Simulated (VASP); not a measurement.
# RbNaF2 (alpha-NaFeO2 type (invented)) (R-3m) in VASP: a series of runs

RbNaF2 (alpha-NaFeO2 type (invented)) is run at these levels: LDA; tasks: single point.

Everything below comes from runs of VASP 6.6.1. Logs are shortened: lines on timing, memory, paths and dates and some standing lists are left out, and cuts for length are marked.

## 1. The cell of the first run

It takes space group R-3m (No. 166, trigonal). The conventional cell has a = 3.485 Å, b = 3.485 Å, c = 17.710 Å, α = 90.00°, β = 90.00°, γ = 120.00°. Na (site symmetry -3m) has 6 F at 2.34 Å within 3.1 Å. Within 3.5 Å of Rb (site symmetry -3m) lie 6 F at 2.67 Å and 6 Rb at 3.49 Å. F (site symmetry 3m) has 3 Na at 2.34 Å and 3 Rb at 2.67 Å within 3.1 Å.

## 2. Single point, LDA

Input file INCAR:

```
  PREC = Accurate
  ENCUT = 520
  EDIFF = 1E-7
  ISMEAR = 0
  SIGMA = 0.01
  LREAL = F
  LASPH = T
  NELM = 60
  ALGO = Normal
  ISIF = 2
  LWAVE = F
  LCHARG = F
  GGA = CA
  NBANDS = 23
```

Input file KPOINTS:

```
regular mesh
0
Gamma
  9 9 9
```

Input file POSCAR:

```
RbNaF2
1.0
    1.7425661813      1.0060712178      5.9034401152
   -1.7425661813      1.0060712178      5.9034401152
    0.0000000000     -2.0121419438      5.9034401990
Na Rb F
1 1 2
Direct
    1.0000000000      0.0000000000      0.0000000000
    0.5000000000      0.5000000000      0.5000000000
    0.2653716155      0.2653716155      0.2653716155
    0.7346283845      0.7346283845      0.7346283845
```

Potentials or basis: VASP PAW LDA potentials, release 64 (Na_pv, Rb_sv, F).

The run is started by

```console
cat potpaw_LDA.64/Na_pv/POTCAR potpaw_LDA.64/Rb_sv/POTCAR potpaw_LDA.64/F/POTCAR > POTCAR
mpirun -np 1 vasp_std > vasp.out
```

OUTCAR:

```text
PREC = Accurate
   ENCUT = 520
   EDIFF = 1E-7
   ISMEAR = 0
   LREAL = F
   LASPH = T
   NELM = 60
   ISIF = 2
   GGA = CA

 ion  position               nearest neighbor table
   1  0.000  0.000  0.000-   4 2.34   4 2.34   3 2.34   3 2.34   4 2.34   3 2.34   2 3.57   2 3.57
                             2 3.57   2 3.57   2 3.57   2 3.57
   2  0.500  0.500  0.500-   3 2.67   3 2.67   4 2.67   4 2.67   3 2.67   4 2.67   1 3.57   1 3.57
                             1 3.57   1 3.57   1 3.57   1 3.57
   3  0.265  0.265  0.265-   1 2.34   1 2.34   1 2.34   2 2.67   2 2.67   2 2.67
   4  0.735  0.735  0.735-   1 2.34   1 2.34   1 2.34   2 2.67   2 2.67   2 2.67

  LATTYP: Found a trigonal (rhomboedric) cell.
 ALAT       =     6.2369320491
 COS(alpha) =     0.8438771275

  Lattice vectors:

 A1 = (   1.7425661813,   1.0060712178,   5.9034401152)
 A2 = (  -1.7425661813,   1.0060712178,   5.9034401152)
 A3 = (   0.0000000000,  -2.0121419438,   5.9034401990)

Analysis of symmetry for initial positions (statically):
=====================================================================
 Subroutine PRICEL returns:
 Original cell was already a primitive cell.

 Routine SETGRP: Setting up the symmetry group for a
 trigonal (rhombohedral) supercell.

 Subroutine GETGRP returns: Found 12 space group operations
 (whereof 12 operations were pure point group operations)
 out of a pool of 12 trial point group operations.

The static configuration has the point symmetry D_3d.

Analysis of symmetry for dynamics (positions and initial velocities):
=====================================================================
 Subroutine PRICEL returns:
 Original cell was already a primitive cell.

 Routine SETGRP: Setting up the symmetry group for a
 trigonal (rhombohedral) supercell.

 Subroutine GETGRP returns: Found 12 space group operations
 (whereof 12 operations were pure point group operations)
 out of a pool of 12 trial point group operations.

The dynamic configuration has the point symmetry D_3d.

 Subroutine INISYM returns: Found 12 space group operations
 (whereof 12 operations are pure point group operations),
 and found     1 'primitive' translations

----------------------------------------------------------------------------------------

                                     Primitive cell

  volume of cell :      62.0975

  direct lattice vectors                    reciprocal lattice vectors
[... 86 lines left out ...]
   LNONCOLLINEAR =      F non collinear calculations
   LSORBIT =      F    spin-orbit coupling
   LASPH  =      T    aspherical Exc in radial PAW
   ENCUT  =  520.0 eV  38.22 Ry    6.18 a.u.  11.60 11.60 11.60*2*pi/ulx,y,z
   NELM   =     60;   NELMIN=  2; NELMDL= -5     # of ELM steps
   EDIFF  = 0.1E-06   stopping-criterion for ELM
   LREAL  =      F    real-space projection
   EDIFFG = 0.1E-05   stopping-criterion for IOM
   NSW    =      0    number of steps for IOM
   IBRION =     -1    ionic relax: 0-MD 1-quasi-New 2-CG
   NFREE  =      0    steps in history (QN), initial steepest desc. (CG)
   ISIF   =      2    stress and relaxation
   ISYM   =      2    0-nonsym 1-usesym 2-fastsym
   POTIM  = 0.5000    time-step for ionic-motion
   TEBEG  =    0.0;   TEEND  =   0.0 temperature during run
   PSTRESS=    0.0 pullay stress
   NELECT =      30.0000    total number of electrons
   NUPDOWN=      -1.0000    fix difference up-down
   EMIN   =  10.00;   EMAX   =-10.00  energy-range for DOS
   EFERMI =   0.00;   METHOD = LEGACY
   ISMEAR =     0;   SIGMA  =   0.01  broadening in eV -4-tet -1-fermi 0-gaus
   EFERMI_NEDOS =   21; number of points for ismear=-14 and -15
   IALGO  =     38    algorithm
   IMIX   =      4    mixing-type and parameters
     AMIX     =   0.40;   BMIX     =  1.00
     AMIX_MAG =   1.60;   BMIX_MAG =  1.00
  volume/ion in A,a.u.               =      15.52       104.76
  Fermi-wavevector in a.u.,A,eV,Ry     =   1.284568  2.427482 22.451180  1.650115
  Thomas-Fermi vector in A             =   2.416754
   LORBIT       =      0    0 simple, 1 ext, 2 COOP (PROOUT), +10 PAW based schemes
   GGA     = CA    functional components
   LHFCALC =     F    Hartree Fock is set to
   AEXX    =    0.0000 exact exchange contribution
   IVDW    =     0    specifies the selected vdW correction
   LEPSILON=     F    determine dielectric tensor
   LRPA    =     F    only Hartree local field effects (RPA)
 non-spin polarized calculation
 Gauss-broadening in eV      SIGMA  =   0.01
  energy-cutoff  :      520.00
  volume of cell :       62.10
 maximum number of plane-waves:      1713
   NGX = 23   NGY = 23   NGZ = 23

 number of electron      30.0000008 magnetization

 Free energy of the ion-electron system (eV)
  ---------------------------------------------------
  ext. energy  EPLUGINS =         0.00000000
  ---------------------------------------------------
  free energy    TOTEN  =       -17.92429594 eV

  energy without entropy =      -17.92429594  energy(sigma->0) =      -17.92429594

 E-fermi :  -2.0202     XC(G=0):  -9.8592

 val. band max:       -2.1203124582   @ k =   0.0000   0.0000   0.0000
 cond. band min:       3.7541269063   @ k =   0.0000   0.0000   0.0000
 fundamental gap:      5.8744393645
 Fermi energy:        -2.0201817665

 k-point     1 :       0.0000    0.0000    0.0000
  band No.  band energies     occupation
      1     -25.2339      2.00000
      2     -21.4594      2.00000
      3     -21.0260      2.00000
      4     -21.0260      2.00000
      5     -20.7243      2.00000
      6     -20.3964      2.00000
[... 613 lines left out ...]
     22      12.6359      0.00000
     23      13.7804      0.00000

 [... further k-points ...]
[... 5 lines left out ...]
  --------------------------------------------------------------------------------------
  -------------------------------------------------------------------------------------
  Total        0.0349820      0.0349820      0.0453746      0.0000000      0.0000000      0.0000000
  in kB        0.9025698      0.9025698      1.1707087      0.0000000      0.0000000      0.0000000
  external PRESSURE =       0.9919494 kB  Pullay stress =       0.0000000 kB

 VOLUME and BASIS-vectors are now :
 -----------------------------------------------------------------------------
  energy-cutoff  :      520.00
  volume of cell :       62.10
      direct lattice vectors                 reciprocal lattice vectors
     1.742566181  1.006071218  5.903440115     0.286933148  0.165660932  0.056464248
    -1.742566181  1.006071218  5.903440115    -0.286933148  0.165660932  0.056464248
     0.000000000 -2.012141944  5.903440199     0.000000000 -0.331321859  0.056464261

 POSITION                                       TOTAL-FORCE (eV/Angst)
 -----------------------------------------------------------------------------------
      0.00000      0.00000      0.00000         0.000000     -0.000000      0.000000
      0.00000      0.00000      8.85516         0.000000     -0.000000      0.000000
      0.00000      0.00000      4.69982         0.000000      0.000000      0.018306
      0.00000      0.00000     13.01050         0.000000     -0.000000     -0.018306
 -----------------------------------------------------------------------------------
    total drift:                                0.000000      0.000000     -0.000000

  FREE ENERGIE OF THE ION-ELECTRON SYSTEM (eV)
  ---------------------------------------------------
  free  energy   TOTEN  =       -17.9242959387 eV

  energy  without entropy=      -17.9242959387  energy(sigma->0) =      -17.92429594
```

stdout:

```text
POSCAR found type information on POSCAR NaRbF
 POSCAR found :  3 types and       4 ions
 scaLAPACK will be used
 LDA part: xc-table for (Slater(with rela. corr.)+CA(PZ))
 , standard interpolation
 POSCAR, INCAR and KPOINTS ok, starting setup
 FFT: planning ... GRIDC
 FFT: planning ... GRID_SOFT
 FFT: planning ... GRID
 WAVECAR not read
 entering main loop
```

Run time: 3.6 min. Hardware: 1 thread of AMD EPYC 9R14 (Zen 4), shared host; peak memory 0.29 GiB.

Results:

```
Free energy            : -17.9243 eV
Pressure               : 0.1 GPa
Largest force          : 0.018 eV/Å
Band gap on the k mesh : 5.87 eV, direct
```

Forces in eV/Å, atoms in the order of the input:
```
Na   0.000  0.000  0.000
Rb   0.000  0.000  0.000
F    0.000  0.000  0.018
F    0.000  0.000 -0.018
```

Levels at points of the mesh, in eV from the valence-band top:
| k point | band 11 | band 12 | band 13 | band 14 | band 15 | band 16 | band 17 | band 18 | band 19 | band 20 |
| --- | --- | --- | --- | --- | --- | --- | --- | --- | --- | --- |
| (0.00, 0.00, 0.00) | -0.55 | -0.55 | -0.17 | -0.17 | 0.00 | 5.87 | 8.24 | 10.58 | 10.89 | 10.89 |

A k mesh can miss the band edges. As with any semilocal functional, this LDA gap is likely too small.

## 3. Single point, LDA

Input file INCAR:

```
SYSTEM = RbNaF2
PREC = Accurate
ENCUT = 520
EDIFF = 1E-6
ISMEAR = 0
SIGMA = 0.01
LREAL = .False.
LASPH = .True.
NELM = 100
ALGO = Normal
ISIF = 2
LWAVE = .False.
LCHARG = .False.
GGA = CA
NBANDS = 23
```

Input file KPOINTS:

```
regular mesh
0
Gamma
  9 9 9
  0 0 0
```

POSCAR is that of step 2.

Potentials or basis: VASP PAW LDA potentials, release 64 (Na_pv, Rb_sv, F).

The run is started by

```console
cat potpaw_LDA.64/Na_pv/POTCAR potpaw_LDA.64/Rb_sv/POTCAR potpaw_LDA.64/F/POTCAR > POTCAR
mpirun -np 1 vasp_std > vasp.out
```

OUTCAR:

```text
SYSTEM = RbNaF2
   PREC = Accurate
   ENCUT = 520
   EDIFF = 1E-6
   ISMEAR = 0
   LREAL = .False.
   LASPH = .True.
   NELM = 100
   ISIF = 2
   GGA = CA

 ion  position               nearest neighbor table
   1  0.000  0.000  0.000-   4 2.34   4 2.34   3 2.34   3 2.34   4 2.34   3 2.34   2 3.57   2 3.57
                             2 3.57   2 3.57   2 3.57   2 3.57
   2  0.500  0.500  0.500-   3 2.67   3 2.67   4 2.67   4 2.67   3 2.67   4 2.67   1 3.57   1 3.57
                             1 3.57   1 3.57   1 3.57   1 3.57
   3  0.265  0.265  0.265-   1 2.34   1 2.34   1 2.34   2 2.67   2 2.67   2 2.67
   4  0.735  0.735  0.735-   1 2.34   1 2.34   1 2.34   2 2.67   2 2.67   2 2.67

  LATTYP: Found a trigonal (rhomboedric) cell.
 ALAT       =     6.2369320491
 COS(alpha) =     0.8438771275

  Lattice vectors:

 A1 = (   1.7425661813,   1.0060712178,   5.9034401152)
 A2 = (  -1.7425661813,   1.0060712178,   5.9034401152)
 A3 = (   0.0000000000,  -2.0121419438,   5.9034401990)

Analysis of symmetry for initial positions (statically):
=====================================================================
 Subroutine PRICEL returns:
 Original cell was already a primitive cell.

 Routine SETGRP: Setting up the symmetry group for a
 trigonal (rhombohedral) supercell.

 Subroutine GETGRP returns: Found 12 space group operations
 (whereof 12 operations were pure point group operations)
 out of a pool of 12 trial point group operations.

The static configuration has the point symmetry D_3d.

Analysis of symmetry for dynamics (positions and initial velocities):
=====================================================================
 Subroutine PRICEL returns:
 Original cell was already a primitive cell.

 Routine SETGRP: Setting up the symmetry group for a
 trigonal (rhombohedral) supercell.

 Subroutine GETGRP returns: Found 12 space group operations
[... 119 lines left out ...]
   NUPDOWN=      -1.0000    fix difference up-down
   EMIN   =  10.00;   EMAX   =-10.00  energy-range for DOS
   EFERMI =   0.00;   METHOD = LEGACY
   ISMEAR =     0;   SIGMA  =   0.01  broadening in eV -4-tet -1-fermi 0-gaus
   EFERMI_NEDOS =   21; number of points for ismear=-14 and -15
   IALGO  =     38    algorithm
   IMIX   =      4    mixing-type and parameters
     AMIX     =   0.40;   BMIX     =  1.00
     AMIX_MAG =   1.60;   BMIX_MAG =  1.00
  volume/ion in A,a.u.               =      15.52       104.76
  Fermi-wavevector in a.u.,A,eV,Ry     =   1.284568  2.427482 22.451180  1.650115
  Thomas-Fermi vector in A             =   2.416754
   LORBIT       =      0    0 simple, 1 ext, 2 COOP (PROOUT), +10 PAW based schemes
   GGA     = CA    functional components
   LHFCALC =     F    Hartree Fock is set to
   AEXX    =    0.0000 exact exchange contribution
   IVDW    =     0    specifies the selected vdW correction
   LEPSILON=     F    determine dielectric tensor
   LRPA    =     F    only Hartree local field effects (RPA)
 non-spin polarized calculation
 Gauss-broadening in eV      SIGMA  =   0.01
  energy-cutoff  :      520.00
  volume of cell :       62.10
 maximum number of plane-waves:      1713
   NGX = 23   NGY = 23   NGZ = 23

 number of electron      30.0000008 magnetization

 Free energy of the ion-electron system (eV)
  ---------------------------------------------------
  ext. energy  EPLUGINS =         0.00000000
  ---------------------------------------------------
  free energy    TOTEN  =       -17.92429595 eV

  energy without entropy =      -17.92429595  energy(sigma->0) =      -17.92429595

 E-fermi :  -2.0202     XC(G=0):  -9.8592

 val. band max:       -2.1201801746   @ k =   0.0000   0.0000   0.0000
 cond. band min:       3.7540906116   @ k =   0.0000   0.0000   0.0000
 fundamental gap:      5.8742707862
 Fermi energy:        -2.0202494448

 k-point     1 :       0.0000    0.0000    0.0000
  band No.  band energies     occupation
      1     -25.2341      2.00000
      2     -21.4597      2.00000
      3     -21.0265      2.00000
      4     -21.0265      2.00000
      5     -20.7242      2.00000
      6     -20.3964      2.00000
[... 613 lines left out ...]
     22      12.6358      0.00000
     23      13.7824      0.00000

 [... further k-points ...]
[... 5 lines left out ...]
  --------------------------------------------------------------------------------------
  -------------------------------------------------------------------------------------
  Total        0.0366671      0.0366671      0.0469684      0.0000000      0.0000000      0.0000000
  in kB        0.9460462      0.9460462      1.2118312      0.0000000      0.0000000      0.0000000
  external PRESSURE =       1.0346412 kB  Pullay stress =       0.0000000 kB

 VOLUME and BASIS-vectors are now :
 -----------------------------------------------------------------------------
  energy-cutoff  :      520.00
  volume of cell :       62.10
      direct lattice vectors                 reciprocal lattice vectors
     1.742566181  1.006071218  5.903440115     0.286933148  0.165660932  0.056464248
    -1.742566181  1.006071218  5.903440115    -0.286933148  0.165660932  0.056464248
     0.000000000 -2.012141944  5.903440199     0.000000000 -0.331321859  0.056464261

 POSITION                                       TOTAL-FORCE (eV/Angst)
 -----------------------------------------------------------------------------------
      0.00000      0.00000      0.00000         0.000000     -0.000000      0.000000
      0.00000      0.00000      8.85516         0.000000     -0.000000      0.000000
      0.00000      0.00000      4.69982         0.000000      0.000000      0.018457
      0.00000      0.00000     13.01050         0.000000     -0.000000     -0.018457
 -----------------------------------------------------------------------------------
    total drift:                                0.000000      0.000000     -0.000000

  FREE ENERGIE OF THE ION-ELECTRON SYSTEM (eV)
  ---------------------------------------------------
  free  energy   TOTEN  =       -17.9242959499 eV

  energy  without entropy=      -17.9242959499  energy(sigma->0) =      -17.92429595
```

stdout:

```text
POSCAR found type information on POSCAR NaRbF
 POSCAR found :  3 types and       4 ions
 scaLAPACK will be used
 LDA part: xc-table for (Slater(with rela. corr.)+CA(PZ))
 , standard interpolation
 POSCAR, INCAR and KPOINTS ok, starting setup
 FFT: planning ... GRIDC
 FFT: planning ... GRID_SOFT
 FFT: planning ... GRID
 WAVECAR not read
 entering main loop
```

Wall time 3.4 min (1 thread of AMD EPYC 9R14 (Zen 4), shared host); peak memory 0.29 GiB.

Results:

| Quantity | Value |
| --- | --- |
| Free energy | -17.9243 eV |
| Pressure | 0.1 GPa |
| Largest force | 0.018 eV/Å |
| Band gap on the k mesh | 5.87 eV, direct |

Forces in eV/Å, atoms in the order of the input:
```
Na   0.000  0.000  0.000
Rb   0.000  0.000  0.000
F    0.000  0.000  0.018
F    0.000  0.000 -0.018
```
